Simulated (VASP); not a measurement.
```yaml
crystal:
  lattice:
    - [3.27600, 0.00000, 0.00000]
    - [-1.63800, 2.83710, 0.00000]
    - [0.00000, 0.00000, 17.97735]
  atoms:
    - { symbol: Re, position: [0.66667, 0.33333, 0.50000] }
    - { symbol: S, position: [0.33333, 0.66667, 0.41992] }
    - { symbol: S, position: [0.33333, 0.66667, 0.58008] }
```

Computed with PBEsol GGA, VASP's PBE PAW potentials (set 64) (plane waves; VASP). Run with 400 eV cut-off, 12×12×1 Γ-centred mesh, tetrahedra with Blöchl corrections, potentials Re S.

The cell holds a wide vacuum, so values per volume refer to the whole cell.  Unless said otherwise, spin-orbit coupling is left out, though it shifts the bands of the heavy elements here.

**Question.** Tabulate the total density of states (states/eV per cell) against energy (eV; zero at the valence-band maximum or, without a gap, the Fermi level).

**Answer.** 
(E (eV), DOS (states/eV)): (-9.99, 0.00); (-9.61, 0.00); (-9.33, 0.00); (-8.95, 0.00); (-8.57, 0.00); (-8.29, 1.04); (-7.91, 2.22); (-7.63, 3.18); (-7.25, 0.85); (-6.88, 1.33); (-6.59, 5.17); (-6.21, 5.89); (-5.84, 0.88); (-5.55, 3.41); (-5.18, 2.50); (-4.80, 3.28); (-4.52, 1.70); (-4.14, 0.78); (-3.76, 0.59); (-3.48, 3.45); (-3.10, 4.05); (-2.82, 4.51); (-2.44, 0.72); (-2.06, 0.40); (-1.78, 0.40); (-1.40, 0.00); (-1.02, 0.25); (-0.74, 0.45); (-0.36, 0.81); (0.01, 2.68); (0.30, 2.26); (0.67, 3.51); (1.05, 2.07); (1.33, 1.58); (1.71, 1.78); (1.99, 1.96); (2.37, 1.14); (2.75, 2.48)
Only 13 bands were computed, so the table stops at the top of the highest one, and states of further bands are left out.
Within 2 eV below the Fermi level the largest weight inside VASP's projection spheres is Re d.

The cell is a sheet with vacuum, a hypothetical ReS2 in the 2H-MoS2 structure, run without spin polarisation. Real ReS2 takes a distorted 1T structure and is a semiconductor, so this metallic density of states isn't that of the known material.
